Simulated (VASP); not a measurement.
Crystal: ZnAg3Sb.

```
CELL_PARAMETERS angstrom
4.75450 0.00000 0.00000
0.00000 4.75450 0.00000
0.00000 0.00000 4.75450
ATOMIC_POSITIONS crystal
Zn 0.50000 0.50000 0.50000
Ag 0.00000 0.50000 0.50000
Ag 0.50000 0.00000 0.50000
Ag 0.50000 0.50000 0.00000
Sb 0.00000 0.00000 0.00000
```

The cell was built by a generator and needn't be a form met in nature.

```yaml
Program: VASP 6.6.1
Task: relaxation of cell and atoms
Functional: PBE
Potentials_or_basis: VASP PAW PBE potentials, release 64 (Zn, Ag, Sb)
Cutoff: 600 eV
k_mesh: 6 × 6 × 6
Occupations: methfessel-paxton, width 0.2 eV
Spin: no spin polarisation
```

At the start: pressure 4.2 GPa; volume 21.50 Å³/atom.

How do energy, volume and symmetry change on relaxing?

Over 3 steps the energy falls by 16.5 meV/atom and the volume is 22.85 Å³/atom (+6.3 %); space group Pm-3m (No. 221, to 0.05 Å).

Step by step:
```tsv
step	energy change (eV)	largest force (eV/Å)	pressure (GPa)	volume (Å³)
1	0.0000	0.0000	4.16	107.48
2	-0.0758	0.0000	-1.02	116.40
3	-0.0826	0.0000	0.02	114.25
```

Final structure:
```
Zn Ag Sb
1.0
     4.85230    0.00000    0.00000
     0.00000    4.85230    0.00000
     0.00000    0.00000    4.85230
Zn Ag Sb
1 3 1
Direct
  0.50000 0.50000 0.50000
  0.00000 0.50000 0.50000
  0.50000 0.00000 0.50000
  0.50000 0.50000 0.00000
  0.00000 0.00000 0.00000
```

Timing: the PBE cell relaxation behind this (5 atoms in its input) needed 4.4 min of wall time on one MPI rank of AMD EPYC 7R43 (Zen 3). Launch command: `mpirun -np 1 vasp_std > vasp.out`. The host was shared, so the time is rough.
